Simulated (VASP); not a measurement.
# Ge2SeO with PBE + D3: from relaxation to properties, part 3 of 4

Aim: relax Ge2SeO, then compute properties on the relaxed cell. The cell is invented: it takes the structure of a Materials Project entry for GeSe (space group 225 there), with some of its atoms replaced by other elements, volume scaled by an estimate. It may not be a known or stable phase.

VASP 6.6.1, plane waves and PAW; the level of theory is named at each step.

Still holding for the runs below: The k-mesh is coarse for a metal.

So far. Step 4 (Relaxing cell and atoms (PBE + D3)): It ends with a largest force of 0.006 eV/Å and a pressure of -0.06 GPa. Step 5 (Second relaxation): It ends with a largest force of 0.006 eV/Å and a pressure of -0.05 GPa. The volume moved by under 0.01 %: the run met its threshold at the first step. The relaxed cell has a = 3.736, c = 17.976 Å (conventional setting).

## 6. Single point with fields (PBE + D3)

Level of this step: PBE with D3; plane waves and PAW (Se, Ge_d, O); invented cell (VASP).

The relaxed cell gets a fresh self-consistent run, on a basis set for its own volume, to fix the density and to check the remaining stress.

File INCAR:

```
SYSTEM = Ge2SeO
PREC = Accurate
ENCUT = 520
EDIFF = 1E-06
NELM = 100
ISMEAR = 0
SIGMA = 0.05
LREAL = .FALSE.
ALGO = Normal
GGA = PE
IVDW = 11
NBANDS = 26
LORBIT = 11
LWAVE = .FALSE.
LCHARG = .TRUE.
ISIF = 2
LELF = .TRUE.
LVHAR = .TRUE.
```

File POSCAR:

```
Ge2SeO
1.0
    1.8680805134      1.0785366012      5.9919104936
   -1.8680805134      1.0785366012      5.9919104936
    0.0000000000     -2.1570742192      5.9919104932
Se Ge O
1 2 1
Direct
    0.0000000000      0.0000000000      0.0000000000
    0.7648635595      0.7648635595      0.7648635593
    0.2351364405      0.2351364405      0.2351364407
    0.5000000000      0.5000000000      0.5000000000
```

File KPOINTS:

```
Automatic mesh
0
Gamma
6 6 6
0 0 0
```

PAW data sets: Se, Ge_d and O (PBE family, release 64).

On the command line:

```sh
mpirun -np 2 vasp_std
```

The log of the run:

```text
[banner, memory and clock lines left out]
running    2 mpi-ranks, on    1 nodes
 distrk:  each k-point on    2 cores,    1 groups
 distr:  one band on    1 cores,    2 groups

 POSCAR found type information on POSCAR SeGeO
 POSCAR found :  3 types and       4 ions
 LDA part: xc-table for (Slater+PW92), standard interpolation
 POSCAR, INCAR and KPOINTS ok, starting setup
 FFT: planning ... GRIDC
 FFT: planning ... GRID_SOFT
 FFT: planning ... GRID
 WAVECAR not read
 entering main loop
       N       E                     dE             d eps       ncg     rms          rms(c)
DAV:   1     0.335498726758E+03    0.33550E+03   -0.20471E+04  1922   0.360E+03
DAV:   2     0.369593266488E+02   -0.29854E+03   -0.29087E+03  1704   0.706E+02
DAV:   3    -0.181056624801E+02   -0.55065E+02   -0.53591E+02  1968   0.180E+02
DAV:   4    -0.208070268128E+02   -0.27014E+01   -0.26864E+01  1958   0.432E+01
DAV:   5    -0.208597386675E+02   -0.52712E-01   -0.52586E-01  1990   0.676E+00    0.883E+00
DAV:   6    -0.195577407839E+02    0.13020E+01   -0.16722E+01  2216   0.250E+01    0.746E+00
DAV:   7    -0.188799736043E+02    0.67777E+00   -0.56936E+00  1970   0.947E+00    0.210E+00
DAV:   8    -0.188859597642E+02   -0.59862E-02   -0.49569E-01  1722   0.341E+00    0.911E-01
DAV:   9    -0.188846610342E+02    0.12987E-02   -0.42233E-02  2170   0.128E+00    0.330E-01
DAV:  10    -0.188845770543E+02    0.83980E-04   -0.11367E-02  2014   0.611E-01    0.801E-02
DAV:  11    -0.188846640892E+02   -0.87035E-04   -0.60556E-04  1912   0.151E-01    0.194E-02
DAV:  12    -0.188846812428E+02   -0.17154E-04   -0.45238E-05  1982   0.469E-02    0.875E-03
DAV:  13    -0.188846801680E+02    0.10748E-05   -0.85530E-06  1610   0.184E-02    0.378E-03
DAV:  14    -0.188846798094E+02    0.35865E-06   -0.13009E-06   966   0.725E-03
   1 F= -.19603186E+02 E0= -.19603007E+02  d E =-.357089E-03
```

It took 3.1 min on 2 MPI ranks of AMD EPYC 7R43, shared host; peak memory 0.43 GiB.

From OUTCAR (step 6):

```text
   NELECT =      40.0000    total number of electrons

 E-fermi :   5.2834

 Edisp (eV)   -0.71851

 POSITION                                       TOTAL-FORCE (eV/Angst)
 -----------------------------------------------------------------------------------
      0.00000      0.00000      0.00000         0.000000     -0.000000      0.000000
      0.00000     -0.00000     13.74898         0.000000      0.000000     -0.006058
      0.00000     -0.00000      4.22675         0.000000     -0.000000      0.006058
      0.00000     -0.00000      8.98787         0.000000      0.000000     -0.000000
 -----------------------------------------------------------------------------------
    total drift:                                0.000000     -0.000000      0.000000

  FREE ENERGIE OF THE ION-ELECTRON SYSTEM (eV)
  ---------------------------------------------------
  free  energy   TOTEN  =       -19.6031860162 eV

  energy  without entropy=      -19.6028289275  energy(sigma->0) =      -19.60300747

[... 17 parts as in an earlier step ...]

[... 2 further parts left out ...]
```

Numbers from this step:

```
SCF cycles : 14
```

Valence electrons inside each PAW sphere by angular momentum. Sphere charges, by row:

```tsv
atom	s (e)	p (e)	d (e)	tot (e)
Se1	1.47	2.314	0.036	3.821
Ge2	1.37	0.624	10.03	12.02
Ge3	1.37	0.624	10.03	12.02
O4	1.6	3.233	0	4.833
```

Valence density in the ac plane of the conventional cell at fractional y = 0.000, with atoms of Se and Ge and O within 0.2 Å of it. It is the smooth field of the valence electrons, not physical close to the nuclei.

Ten steps, logarithmic in the rise over the least value, from '0' (0 e/Å³) to '9' (15 e/Å³), each cell a mean:
```
33332100012333
22111111111122
00001111110000
00001111110000
65321111111245
99631100012489
65321111111246
00111222211100
00001222211000
00001112110000
22111111111112
76531110112357
66421111111356
11101111111011
00001112110000
00011222211000
11111122211111
87521100111367
98631100012479
43211111111123
00001111110000
00001111111000
22211111111222
23332100012332
```
Columns run along a (3.7 Å), rows up along c (18.0 Å), edges of the conventional cell, whose origin can differ from the input's. Atoms in or near the plane, at fractional coordinates: Se at (0.00, 0.00), Ge at (0.00, 0.76), Ge at (0.00, 0.24), O at (0.00, 0.50).

Electrostatic potential energy in the ac plane of the conventional cell at fractional y = 0.000, with atoms of Se and Ge and O within 0.2 Å of it. With pseudopotentials it is smooth inside the atoms' cores, unlike the true potential.

Ten even steps from '0' (-51 eV) to '9' (3 eV), each cell a mean:
```
21379999998521
88999999999998
99999988899999
99999999999999
45689999999754
00158999997400
34689999998754
99999988999999
99999998999999
99999988999999
99999988899999
12799999999952
34899999999974
99999888899999
99999999999999
99999988899999
89999999999999
12479999998632
00258999998410
66899999999876
99999999999999
99999988899999
77899999999987
31268999998412
```
Columns run along a (3.7 Å; values clipped at the 3rd and 97th percentile), rows up along c (18.0 Å), edges of the conventional cell, whose origin can differ from the input's. Atoms in or near the plane, at fractional coordinates: Se at (0.00, 0.00), Ge at (0.00, 0.76), Ge at (0.00, 0.24), O at (0.00, 0.50).

ELF in the ac plane of the conventional cell at fractional y = 0.000, with atoms of Se and Ge and O within 0.2 Å of it. It is the smooth field of the valence electrons, not physical close to the nuclei.

Values, 24 rows by 14 columns, each cell a mean:
```
0.70 0.76 0.83 0.80 0.66 0.38 0.18 0.13 0.23 0.50 0.72 0.82 0.81 0.74
0.60 0.58 0.51 0.42 0.34 0.30 0.30 0.30 0.30 0.31 0.36 0.45 0.54 0.59
0.09 0.09 0.10 0.14 0.21 0.27 0.30 0.31 0.29 0.26 0.19 0.12 0.09 0.09
0.21 0.18 0.14 0.12 0.15 0.21 0.26 0.28 0.25 0.19 0.14 0.12 0.16 0.19
0.46 0.46 0.43 0.33 0.22 0.19 0.22 0.24 0.21 0.18 0.25 0.37 0.45 0.46
0.43 0.32 0.43 0.47 0.35 0.19 0.10 0.09 0.12 0.25 0.40 0.49 0.36 0.34
0.40 0.41 0.43 0.39 0.35 0.33 0.35 0.36 0.34 0.34 0.37 0.41 0.43 0.40
0.17 0.17 0.21 0.32 0.50 0.66 0.73 0.75 0.71 0.61 0.44 0.27 0.19 0.17
0.03 0.05 0.12 0.27 0.45 0.60 0.67 0.69 0.66 0.55 0.39 0.21 0.08 0.04
0.04 0.04 0.07 0.13 0.25 0.36 0.43 0.44 0.41 0.32 0.20 0.10 0.05 0.04
0.49 0.43 0.30 0.20 0.21 0.31 0.38 0.40 0.36 0.27 0.19 0.22 0.35 0.46
0.65 0.75 0.76 0.55 0.26 0.17 0.19 0.20 0.18 0.18 0.35 0.65 0.78 0.72
0.72 0.76 0.71 0.47 0.24 0.19 0.23 0.26 0.22 0.19 0.31 0.57 0.75 0.75
0.34 0.28 0.19 0.15 0.21 0.33 0.39 0.41 0.38 0.29 0.18 0.15 0.23 0.31
0.03 0.04 0.07 0.15 0.27 0.39 0.46 0.48 0.45 0.35 0.22 0.11 0.05 0.03
0.04 0.06 0.14 0.30 0.50 0.66 0.72 0.74 0.71 0.61 0.43 0.23 0.10 0.05
0.24 0.24 0.25 0.32 0.46 0.61 0.68 0.70 0.66 0.56 0.41 0.29 0.24 0.24
0.39 0.40 0.45 0.43 0.35 0.27 0.25 0.25 0.25 0.30 0.38 0.45 0.43 0.39
0.43 0.34 0.44 0.46 0.33 0.17 0.10 0.09 0.12 0.23 0.38 0.48 0.38 0.36
0.47 0.45 0.38 0.27 0.19 0.20 0.26 0.28 0.24 0.19 0.21 0.31 0.41 0.46
0.13 0.11 0.10 0.11 0.15 0.21 0.25 0.27 0.24 0.19 0.14 0.10 0.10 0.12
0.16 0.15 0.15 0.17 0.24 0.30 0.32 0.33 0.31 0.28 0.21 0.16 0.15 0.16
0.70 0.69 0.63 0.53 0.40 0.30 0.26 0.26 0.27 0.33 0.44 0.57 0.66 0.69
0.62 0.72 0.83 0.83 0.71 0.41 0.17 0.11 0.23 0.54 0.77 0.84 0.80 0.68
```
Columns run along a (3.7 Å), rows up along c (18.0 Å), edges of the conventional cell, whose origin can differ from the input's. Atoms in or near the plane, at fractional coordinates: Se at (0.00, 0.00), Ge at (0.00, 0.76), Ge at (0.00, 0.24), O at (0.00, 0.50).

In this run the pressure is -0.05 GPa, small enough to go on.

## 7. Bands along the symmetry lines (PBE + D3)

The mesh alone shows little of the dispersion and can miss band extrema, so KPOINTS_OPT adds a path through the symmetry points after the self-consistent cycle.

File INCAR:

```
SYSTEM = Ge2SeO
PREC = Accurate
ENCUT = 520
EDIFF = 1E-06
NELM = 100
ISMEAR = 0
SIGMA = 0.05
LREAL = .FALSE.
ALGO = Normal
GGA = PE
IVDW = 11
NBANDS = 34
LORBIT = 11
LWAVE = .FALSE.
LCHARG = .FALSE.
KPAR = 2
```

POSCAR is that of step 6.

KPOINTS is that of step 6.

File KPOINTS_OPT:

```
Line mode
16
Line-mode
Reciprocal
  0.00000000   0.00000000   0.00000000 GAMMA
  0.50000000   0.00000000   0.00000000 L

  0.50000000   0.00000000   0.00000000 L
  0.50000000   0.18826639  -0.18826639 B1

  0.81173361   0.50000000   0.18826639 B
  0.50000000   0.50000000   0.50000000 Z

  0.50000000   0.50000000   0.50000000 Z
  0.00000000   0.00000000   0.00000000 GAMMA

  0.00000000   0.00000000   0.00000000 GAMMA
  0.34413319   0.00000000  -0.34413319 X

  0.65586681   0.34413319   0.00000000 Q
  0.50000000   0.50000000   0.00000000 F

  0.50000000   0.50000000   0.00000000 F
  0.65586681   0.65586681   0.18826639 P1

  0.65586681   0.65586681   0.18826639 P1
  0.50000000   0.50000000   0.50000000 Z

  0.50000000   0.00000000   0.00000000 L
  0.81173361   0.34413319   0.34413319 P
```

On the command line:

```sh
mpirun -np 2 vasp_std
```

The log of the run:

```text
[... set-up lines as in an earlier step ...]
 entering main loop
       N       E                     dE             d eps       ncg     rms          rms(c)
DAV:   1     0.352876240555E+03    0.35288E+03   -0.18623E+04  2850   0.274E+03
DAV:   2     0.421483826223E+02   -0.31073E+03   -0.29060E+03  2200   0.681E+02
DAV:   3    -0.180764713312E+02   -0.60225E+02   -0.59072E+02  2492   0.151E+02
DAV:   4    -0.208133808879E+02   -0.27369E+01   -0.27302E+01  2556   0.356E+01
DAV:   5    -0.208599898887E+02   -0.46609E-01   -0.46601E-01  2612   0.537E+00    0.884E+00
DAV:   6    -0.195778356582E+02    0.12822E+01   -0.13917E+01  3022   0.191E+01    0.753E+00
DAV:   7    -0.188910594355E+02    0.68678E+00   -0.52004E+00  2744   0.722E+00    0.206E+00
DAV:   8    -0.188861172158E+02    0.49422E-02   -0.40961E-01  2352   0.246E+00    0.954E-01
DAV:   9    -0.188848778401E+02    0.12394E-02   -0.31051E-02  2570   0.970E-01    0.306E-01
DAV:  10    -0.188845971052E+02    0.28073E-03   -0.96203E-03  2726   0.448E-01    0.871E-02
DAV:  11    -0.188846747238E+02   -0.77619E-04   -0.71456E-04  2454   0.119E-01    0.246E-02
DAV:  12    -0.188846810508E+02   -0.63269E-05   -0.81349E-05  2602   0.432E-02    0.905E-03
DAV:  13    -0.188846801742E+02    0.87660E-06   -0.93332E-06  2238   0.153E-02
   1 F= -.19603186E+02 E0= -.19603008E+02  d E =-.357089E-03
 Start KPOINTS_OPT (optional k-point list driver)
k-point batch [1-32\144]
       N       E                     dE             ncg
DAV:   1    -0.187487351419E+04   -0.34493E+05     2830
DAV:   2    -0.117040066820E+05   -0.98291E+04     2192
DAV:   3    -0.135573631609E+05   -0.18534E+04     2450
DAV:   4    -0.136457192434E+05   -0.88356E+02     2616
DAV:   5    -0.136472251612E+05   -0.15059E+01     2546
DAV:   6    -0.136472567065E+05   -0.31545E-01     2576
DAV:   7    -0.136472576909E+05   -0.98441E-03     2582
DAV:   8    -0.136472577297E+05   -0.38800E-04     2558
DAV:   9    -0.136472577312E+05   -0.14523E-05     1826
DAV:  10    -0.136472577314E+05   -0.25540E-06     1450
[...]
k-point batch [129-144\144]
       N       E                     dE             ncg
DAV:   1     0.123562662946E+05   -0.21851E+05     1404
DAV:   2     0.720521532502E+04   -0.51511E+04     1088
DAV:   3     0.624531042220E+04   -0.95990E+03     1218
DAV:   4     0.619967923533E+04   -0.45631E+02     1344
DAV:   5     0.619890772082E+04   -0.77151E+00     1300
DAV:   6     0.619889107982E+04   -0.16641E-01     1336
DAV:   7     0.619889055867E+04   -0.52115E-03     1328
DAV:   8     0.619889053779E+04   -0.20881E-04     1320
DAV:   9     0.619889053701E+04   -0.77643E-06      936
```

Run time: 12 min. Hardware: 2 MPI ranks; peak memory 0.75 GiB; 23 min of CPU time.

OUTCAR, selected parts (step 7):

```text
   k-points           NKPTS =     32   k-points in BZ     NKDIM =     32   number of bands    NBANDS=     34

   NELECT =      40.0000    total number of electrons

 E-fermi :   5.2829

 k-point     1 :       0.0000    0.0000    0.0000
  band No.  band energies     occupation
    ...
     15       1.9140      2.00000
     16       1.9140      2.00000
     17       2.7393      2.00000
     18       3.8478      2.00000
     19       3.8478      2.00000
     20       5.5107      0.00000
     21       5.6722      0.00000
     22       6.9906      0.00000
     23       6.9906      0.00000
     24      10.4053      0.00000
    ...

 Edisp (eV)   -0.71851

  Total      -0.03228    -0.03228    -0.03817     0.00000     0.00000     0.00000
  in kB      -0.71397    -0.71397    -0.84421     0.00000     0.00000     0.00000
  external pressure =       -0.76 kB  Pullay stress =        0.00 kB

 POSITION                                       TOTAL-FORCE (eV/Angst)
 -----------------------------------------------------------------------------------
      0.00000      0.00000      0.00000        -0.000000     -0.000000     -0.000000
      0.00000     -0.00000     13.74898        -0.000000      0.000000     -0.006194
      0.00000     -0.00000      4.22675        -0.000000     -0.000000      0.006194
      0.00000     -0.00000      8.98787         0.000000     -0.000000     -0.000000
 -----------------------------------------------------------------------------------
    total drift:                                0.000000     -0.000000      0.000000

  FREE ENERGIE OF THE ION-ELECTRON SYSTEM (eV)
  ---------------------------------------------------
  free  energy   TOTEN  =       -19.6031863809 eV

  energy  without entropy=      -19.6028292922  energy(sigma->0) =      -19.60300784

[... 7 parts as in an earlier step ...]

[... 9 further parts left out ...]
```

Spin-orbit coupling is off here; it would split degenerate levels.

This step gave:

* SCF cycles: 13
* bands: 34
* pressure: -0.07574 GPa

The electronic bands at the labelled points (eV, zero at the Fermi level; # counts the bands kept):

```tsv
point	#5	#6	#7	#8	#9	#10	#11	#12
Γ	-2.54	-1.44	-1.44	0.23	0.39	1.71	1.71	5.12
0.47 of the way	-2.92	-2.15	-2.00	-1.43	1.47	2.50	2.70	4.27
L	-4.12	-2.77	-2.73	-2.51	2.04	2.72	2.87	3.02
0.47 of the way	-4.31	-4.22	-1.56	-1.29	0.99	2.01	2.70	4.40
B1	-3.78	-3.51	-2.19	-1.78	1.67	1.88	2.81	3.64
jump to B	-3.78	-3.51	-2.19	-1.78	1.67	1.88	2.81	3.64
0.53 of the way	-3.13	-2.63	-1.78	-1.56	0.80	1.97	3.16	3.52
Z	-2.25	-1.53	-1.53	-1.36	2.89	3.02	3.02	3.06
0.47 of the way	-2.43	-1.49	-1.49	-0.84	1.67	2.15	2.15	4.30
Γ	-2.54	-1.44	-1.44	0.23	0.39	1.71	1.71	5.12
0.47 of the way	-3.39	-2.23	-1.63	-1.16	1.16	2.60	2.88	4.04
X	-4.17	-3.30	-2.43	-1.31	1.41	1.93	2.50	4.42
jump to Q	-4.17	-3.30	-2.43	-1.31	1.41	1.93	2.50	4.42
0.53 of the way	-3.87	-3.18	-2.77	-0.80	0.61	2.11	2.53	4.26
F	-4.03	-2.45	-2.18	-0.39	0.02	2.06	2.06	3.87
0.47 of the way	-4.01	-2.61	-2.21	-0.33	-0.03	2.09	2.10	3.84
P1	-3.94	-3.05	-2.30	-0.67	0.36	2.16	2.21	3.87
0.47 of the way	-3.42	-2.57	-1.90	-0.75	0.43	2.01	2.29	4.68
Z	-2.25	-1.53	-1.53	-1.36	2.89	3.02	3.02	3.06
jump to L	-4.12	-2.77	-2.73	-2.51	2.04	2.72	2.87	3.02
0.47 of the way	-4.03	-3.28	-2.63	-1.75	1.65	2.13	2.65	3.78
P	-3.94	-3.05	-2.30	-0.67	0.36	2.16	2.21	3.87
```

Of the projections kept (Se, Ge, O), the largest for each band there; the rest of the weight can lie on other orbitals:

```tsv
point	#5	#6	#7	#8	#9	#10	#11	#12
Γ	O 0.72	Se 0.89	Se 0.89	Ge 0.71	Ge 0.49	Ge 0.95	Ge 0.95	Ge 0.82
L	O 0.81	Se 0.79	Ge 0.63	O 0.60	O 0.62	Ge 0.49	Ge 0.63	Ge 0.48
B1	O 0.74	Se 0.64	O 0.43	Ge 0.37	Ge 0.60	O 0.49	Ge 0.71	Ge 0.50
B	O 0.74	Se 0.64	O 0.43	Ge 0.37	Ge 0.60	O 0.49	Ge 0.71	Ge 0.50
Z	Ge 0.51	Se 0.86	Se 0.86	O 0.68	Ge 0.60	Ge 0.86	Ge 0.86	Ge 0.70
Γ	O 0.72	Se 0.89	Se 0.89	Ge 0.71	Ge 0.49	Ge 0.95	Ge 0.95	Ge 0.82
```

There is no gap at this level.

[end of part 3 of 4]

[Lines on the potential files, build, host, timing and source positions are cut from VASP's logs without a mark.]

[Logs are printed without paths, hosts, clocks, repeated set-up lines and the standing remarks that a program may print on its own settings, such as how far it seeks lower states.]

[Hosts, paths, dates, database ids (printed as entryN), source tags and the programs' standing remarks are cut or masked in the printed files.]

[A measured line is paired with the nearest computed mode of its activity, which favours agreement.]

[In band tables of VASP the shares of atoms and orbitals are scaled to a sum of 1 inside the atoms' spheres.]
